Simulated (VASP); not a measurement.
# LaP (Pm-3m) in VASP: notebook, part 2 of 2

VASP 6.6.1. The steps go on from the part before.

## 4. Relaxation of cell and atoms, PBEsol, target pressure 30 GPa, at which the enthalpy is minimised

This run uses another cell than the first one, of 18.19 Å³/atom.

The input, INCAR:

```
SYSTEM = LaP
ALGO = Normal
EDIFF = 1E-7
EDIFFG = -0.004
ENCUT = 500
GGA = PS
GGA_COMPAT = .False.
IBRION = 2
ISIF = 3
ISMEAR = 0
LASPH = .True.
LCHARG = .False.
LMAXMIX = 6
LREAL = .False.
LWAVE = .False.
NELM = 200
NELMIN = 4
NSW = 70
PREC = Accurate
PSTRESS = 300.0
SIGMA = 0.1
```

The input, KPOINTS:

```
k-points
0
Gamma
  12 12 12
  0 0 0
```

The input, POSCAR:

```
LaP
1.0
    3.3137138762      0.0000000000      0.0000000000
    0.0000000000      3.3137138762      0.0000000000
    0.0000000000      0.0000000000      3.3137138762
La P
1 1
Direct
    0.0000000000      0.0000000000      0.0000000000
    0.5000000000      0.5000000000      0.5000000000
```

Potentials or basis: VASP PAW PBE potentials, release 64 (La, P).

Command:

```bash
cat potpaw_PBE.64/La/POTCAR potpaw_PBE.64/P/POTCAR > POTCAR
mpirun -np 1 vasp_std > vasp.out
```

OUTCAR:

```text
SYSTEM = LaP
   EDIFF = 1E-7
   EDIFFG = -0.004
   ENCUT = 500
   GGA = PS
   IBRION = 2
   ISIF = 3
   ISMEAR = 0
   LASPH = .True.
   LREAL = .False.
   NELM = 200
   NELMIN = 4
   NSW = 70
   PREC = Accurate
   PSTRESS = 300.0

 ion  position               nearest neighbor table
   1  0.000  0.000  0.000-   2 2.87   2 2.87   2 2.87   2 2.87   2 2.87   2 2.87   2 2.87   2 2.87

   2  0.500  0.500  0.500-   1 2.87   1 2.87   1 2.87   1 2.87   1 2.87   1 2.87   1 2.87   1 2.87

  LATTYP: Found a simple cubic cell.
 ALAT       =     3.3137138762

  Lattice vectors:

 A1 = (   3.3137138762,   0.0000000000,   0.0000000000)
 A2 = (   0.0000000000,   3.3137138762,   0.0000000000)
 A3 = (   0.0000000000,   0.0000000000,   3.3137138762)

Analysis of symmetry for initial positions (statically):
=====================================================================
 Subroutine PRICEL returns:
 Original cell was already a primitive cell.

 Routine SETGRP: Setting up the symmetry group for a
 simple cubic supercell.

 Subroutine GETGRP returns: Found 48 space group operations
 (whereof 48 operations were pure point group operations)
 out of a pool of 48 trial point group operations.

The static configuration has the point symmetry O_h .

Analysis of symmetry for dynamics (positions and initial velocities):
=====================================================================
 Subroutine PRICEL returns:
 Original cell was already a primitive cell.

 Routine SETGRP: Setting up the symmetry group for a
 simple cubic supercell.

 Subroutine GETGRP returns: Found 48 space group operations
 (whereof 48 operations were pure point group operations)
 out of a pool of 48 trial point group operations.

The dynamic configuration has the point symmetry O_h .

 Subroutine INISYM returns: Found 48 space group operations
 (whereof 48 operations are pure point group operations),
 and found     1 'primitive' translations

----------------------------------------------------------------------------------------

                                     Primitive cell

  volume of cell :      36.3869

  direct lattice vectors                    reciprocal lattice vectors
     3.313713876  0.000000000  0.000000000     0.301776206  0.000000000  0.000000000
     0.000000000  3.313713876  0.000000000     0.000000000  0.301776206  0.000000000
     0.000000000  0.000000000  3.313713876     0.000000000  0.000000000  0.301776206

  length of vectors
     3.313713876  3.313713876  3.313713876     0.301776206  0.301776206  0.301776206

  position of ions in fractional coordinates (direct lattice)
     0.000000000  0.000000000  0.000000000
     0.500000000  0.500000000  0.500000000

  ion indices of the primitive-cell ions
   primitive index   ion index
                 1           1
                 2           2

----------------------------------------------------------------------------------------

 KPOINTS: k-points

Automatic generation of k-mesh.
 Grid dimensions read from file:
 generate k-points for:   12   12   12

 Generating k-lattice:

  Cartesian coordinates                     Fractional coordinates (reciprocal lattice)
[... 39 lines left out ...]
  0.333333  0.333333  0.000000     12.000000
  0.416667  0.333333  0.000000     24.000000
 [... further k-points ...]
   k-points           NKPTS =     84   k-points in BZ     NKDIM =     84   number of bands    NBANDS=     12
   number of dos      NEDOS =    301   number of ions     NIONS =      2
   total plane-waves  NPLWV =  13824
   dimension x,y,z NGX =    24 NGY =   24 NGZ =   24
   dimension x,y,z NGXF=    48 NGYF=   48 NGZF=   48
   ions per type =               1   1
   NGX,Y,Z   is equivalent  to a cutoff of  12.04, 12.04, 12.04 a.u.
   NGXF,Y,Z  is equivalent  to a cutoff of  24.08, 24.08, 24.08 a.u.
 SYSTEM =  LaP
   PREC   = accura    normal or accurate (medium, high low for compatibility)
   ISTART =      0    job   : 0-new  1-cont  2-samecut
   ICHARG =      2    charge: 1-file 2-atom 10-const
   ISPIN  =      1    spin polarized calculation?
   LNONCOLLINEAR =      F non collinear calculations
   LSORBIT =      F    spin-orbit coupling
   LASPH  =      T    aspherical Exc in radial PAW
   ENCUT  =  500.0 eV  36.75 Ry    6.06 a.u.   6.04  6.04  6.04*2*pi/ulx,y,z
   NELM   =    200;   NELMIN=  4; NELMDL= -5     # of ELM steps
   EDIFF  = 0.1E-06   stopping-criterion for ELM
   LREAL  =      F    real-space projection
   EDIFFG = -.4E-02   stopping-criterion for IOM
   NSW    =     70    number of steps for IOM
   IBRION =      2    ionic relax: 0-MD 1-quasi-New 2-CG
   NFREE  =      1    steps in history (QN), initial steepest desc. (CG)
   ISIF   =      3    stress and relaxation
   ISYM   =      2    0-nonsym 1-usesym 2-fastsym
   POTIM  = 0.5000    time-step for ionic-motion
   TEBEG  =    0.0;   TEEND  =   0.0 temperature during run
   PSTRESS=  300.0 pullay stress
   NELECT =      16.0000    total number of electrons
   NUPDOWN=      -1.0000    fix difference up-down
   EMIN   =  10.00;   EMAX   =-10.00  energy-range for DOS
   EFERMI =   0.00;   METHOD = LEGACY
   ISMEAR =     0;   SIGMA  =   0.10  broadening in eV -4-tet -1-fermi 0-gaus
   EFERMI_NEDOS =   21; number of points for ismear=-14 and -15
   IALGO  =     38    algorithm
   IMIX   =      4    mixing-type and parameters
     AMIX     =   0.40;   BMIX     =  1.00
     AMIX_MAG =   1.60;   BMIX_MAG =  1.00
  volume/ion in A,a.u.               =      18.19       122.78
  Fermi-wavevector in a.u.,A,eV,Ry     =   1.244896  2.352513 21.085855  1.549767
  Thomas-Fermi vector in A             =   2.379143
   LORBIT       =      0    0 simple, 1 ext, 2 COOP (PROOUT), +10 PAW based schemes
   GGA     = PS    functional components
   LHFCALC =     F    Hartree Fock is set to
   AEXX    =    0.0000 exact exchange contribution
   IVDW    =     0    specifies the selected vdW correction
   LEPSILON=     F    determine dielectric tensor
   LRPA    =     F    only Hartree local field effects (RPA)
 conjugate gradient relaxation of ions
 non-spin polarized calculation
 Gauss-broadening in eV      SIGMA  =   0.10
  energy-cutoff  :      500.00
  volume of cell :       36.39
 maximum number of plane-waves:       952
   NGX = 13   NGY = 13   NGZ = 13

 number of electron      16.0000004 magnetization

 Free energy of the ion-electron system (eV)
  ---------------------------------------------------
  ext. energy  EPLUGINS =         0.00000000
  ---------------------------------------------------
  free energy    TOTEN  =       -12.80732781 eV

  energy without entropy =      -12.80103054  energy(sigma->0) =      -12.80417918

 E-fermi :  11.7274     XC(G=0): -11.7996

 val. band max:       11.7240277875   @ k =   0.1667   0.1667   0.0000
 cond. band min:      11.7358460741   @ k =   0.5000   0.2500   0.1667
 fundamental gap:      0.0118182866
 Fermi energy:        11.7274477357

 k-point     1 :       0.0000    0.0000    0.0000
  band No.  band energies     occupation
      1     -20.2055      2.00000
      2      -3.1152      2.00000
      3      -3.1152      2.00000
      4      -3.1152      2.00000
      5       0.9321      2.00000
      6      10.1120      2.00000
      7      10.1120      2.00000
      8      12.4362      0.00000
      9      12.4362      0.00000
     10      12.4362      0.00000
     11      15.0591      0.00000
     12      15.0591      0.00000
[... 331 lines left out ...]
 k-point    24 :       0.4167    0.3333    0.0000
  band No.  band energies     occupation
      1     -19.7123      2.00000
      2      -5.1667      2.00000
      3      -4.6106      2.00000
      4      -2.6098      2.00000
      5       2.3661      2.00000
      6       8.9644      2.00000
      7      10.2533      2.00000
      8      11.5080      1.99809
      9      12.8215      0.00000
     10      14.4986      0.00000
     11      14.6901      0.00000
     12      14.9603      0.00000

 [... further k-points ...]
[... 5 lines left out ...]
  --------------------------------------------------------------------------------------
  -------------------------------------------------------------------------------------
  Total        6.8155331      6.8155331      6.8155331      0.0000000      0.0000000     -0.0000000
  in kB      300.0995842    300.0995842    300.0995842      0.0000000      0.0000000     -0.0000000
  external PRESSURE =       0.0995842 kB  Pullay stress =     300.0000000 kB

 VOLUME and BASIS-vectors are now :
 -----------------------------------------------------------------------------
  energy-cutoff  :      500.00
  volume of cell :       36.39
      direct lattice vectors                 reciprocal lattice vectors
     3.313713876  0.000000000  0.000000000     0.301776206  0.000000000  0.000000000
     0.000000000  3.313713876  0.000000000     0.000000000  0.301776206  0.000000000
     0.000000000  0.000000000  3.313713876     0.000000000  0.000000000  0.301776206

 POSITION                                       TOTAL-FORCE (eV/Angst)
 -----------------------------------------------------------------------------------
      0.00000      0.00000      0.00000         0.000000      0.000000      0.000000
      1.65686      1.65686      1.65686         0.000000      0.000000      0.000000
 -----------------------------------------------------------------------------------
    total drift:                               -0.000000      0.000000     -0.000000

  FREE ENERGIE OF THE ION-ELECTRON SYSTEM (eV)
  ---------------------------------------------------
  free  energy   TOTEN  =       -12.8073278125 eV

  energy  without entropy=      -12.8010305418  energy(sigma->0) =      -12.80417918

  enthalpy is  TOTEN    =        -5.9940563730 eV   P V=        6.8132714395

 reached required accuracy - stopping structural energy minimisation
```

CONTCAR:

```text
LaP
   1.00000000000000
     3.3137138762000000    0.0000000000000000    0.0000000000000000
     0.0000000000000000    3.3137138762000000    0.0000000000000000
     0.0000000000000000    0.0000000000000000    3.3137138762000000
  La              P
     1     1
Direct
     0.0000000000000000    0.0000000000000000    0.0000000000000000
     0.5000000000000000    0.5000000000000000    0.5000000000000000

  0.00000000E+00  0.00000000E+00  0.00000000E+00
  0.00000000E+00  0.00000000E+00  0.00000000E+00
```

Wall time 20 s (1 thread of Intel Xeon 8481C, shared host); peak memory 0.18 GiB.

Results:

* Free energy: -12.8073 eV
* Pressure after relaxing: 30.0 GPa
* Band gap on the k mesh: zero (bands 8 and 9 overlap by 1.33 eV)

Final structure:
```xyz
2
Lattice="3.3137 0.0000 0.0000 0.0000 3.3137 0.0000 0.0000 0.0000 3.3137" Properties=species:S:1:pos:R:3 pbc="T T T"
La    0.0000    0.0000    0.0000
P     1.6569    1.6569    1.6569
```

Levels at points of the mesh, in eV from the Fermi level:
| k point | band 4 | band 5 | band 6 | band 7 | band 8 | band 9 | band 10 | band 11 | band 12 |
| --- | --- | --- | --- | --- | --- | --- | --- | --- | --- |
| (0.00, 0.00, 0.00) | -14.84 | -10.80 | -1.62 | -1.62 | 0.71 | 0.71 | 0.71 | 3.33 | 3.33 |
| (0.50, 0.00, 0.00) | -14.51 | -7.75 | -4.70 | -1.19 | -1.19 | 0.01 | 1.74 | 3.20 | 3.33 |
| (0.50, 0.50, 0.00) | -14.25 | -10.05 | -1.50 | -1.50 | 0.17 | 0.40 | 2.53 | 2.53 | 3.40 |
| (0.50, 0.50, 0.50) | -16.26 | -8.14 | -5.32 | -5.32 | -5.32 | 3.53 | 3.53 | 3.53 | 4.01 |

Caveat: the relaxation stopped at its first step, so nothing moved; the cell is relaxed towards a set pressure, so the run minimises the enthalpy, not the energy; the PAW data sets were made with another functional, which shifts forces and pressure a little; spin-orbit coupling is left out, which moves the levels of the heavy elements.

## 5. Overview

| task | cell | gap on the mesh (eV) | pressure (GPa) |
| --- | --- | --- | --- |
| single point | a = 3.257 Å, 2 atoms | none | 40.0 |
| single point | a = 3.314 Å, 2 atoms | none | 30.0 |
| relaxation of cell and atoms | relaxed to 30 GPa from a = 3.314 Å, 2 atoms | none | 30.0 |

Alike in all rows: level PBEsol; potentials or basis VASP PAW PBE potentials, release 64 (La, P); no spin polarisation; k mesh 12 × 12 × 12; cutoff (eV) 500; smearing gaussian 0.1 eV.

Caveats: the PAW data sets were made with another functional, which shifts forces and pressure a little; spin-orbit coupling is left out, which moves the levels of the heavy elements; the cell stands under pressure (at least some runs); the relaxation stopped at its first step, so nothing moved (at least some runs); the cell is relaxed towards a set pressure, so the run minimises the enthalpy, not the energy (at least some runs).

Absolute energies hang on the potentials; compare differences alone.
